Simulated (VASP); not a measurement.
The system is HfTeSe.

```
CELL_PARAMETERS angstrom
3.89599 0.00000 0.00000
0.00000 3.89599 0.00000
0.00000 0.00000 5.61648
ATOMIC_POSITIONS crystal
Hf 0.00000 0.00000 0.00000
Te 0.00000 0.00000 0.50000
Se 0.50000 0.50000 0.50000
```

The cell was built by a generator and needn't be a form met in nature.

* Program: VASP 6.6.1
* Task: relaxation of cell and atoms
* Functional: PBE
* Potentials or basis: VASP PAW PBE potentials, release 64 (Hf_pv, Te, Se)
* Cutoff: 520 eV
* k mesh: 4 × 4 × 3
* Occupations: gaussian, width 0.15 eV
* Spin: no spin polarisation

At the start: pressure 5.5 GPa; volume 28.42 Å³/atom.

How do energy, volume and symmetry change on relaxing?

Over 5 steps the energy falls by 49.8 meV/atom and the volume is 31.25 Å³/atom (+10.0 %); space group P4/mmm (No. 123, to 0.05 Å).

Step by step:
```tsv
step	energy change (eV)	largest force (eV/Å)	pressure (GPa)	volume (Å³)
1	0.0000	0.0000	5.48	85.25
2	-0.1166	0.0000	-1.98	97.81
3	-0.1417	0.0000	-0.18	93.74
4	-0.1417	0.0000	-0.24	93.92
5	-0.1494	0.0000	-0.04	93.75
```

Final structure:
```
Hf Te Se
1.0
     4.06703    0.00000    0.00000
     0.00000    4.06703    0.00000
     0.00000    0.00000    5.66806
Hf Te Se
1 1 1
Cartesian
  4.0670 0.0000 0.0000
  4.0670 0.0000 2.8340
  2.0335 2.0335 2.8340
```

Caveat: the k mesh is coarse (spacing up to 0.40 Å⁻¹), so the values aren't converged.

The PBE cell relaxation behind this (3 atoms in its input) took 38 s of wall time on one MPI rank of AMD EPYC 7R43 (Zen 3). Launch command: `mpirun -np 1 vasp_std > vasp.out`. The host was shared, so the time is rough.
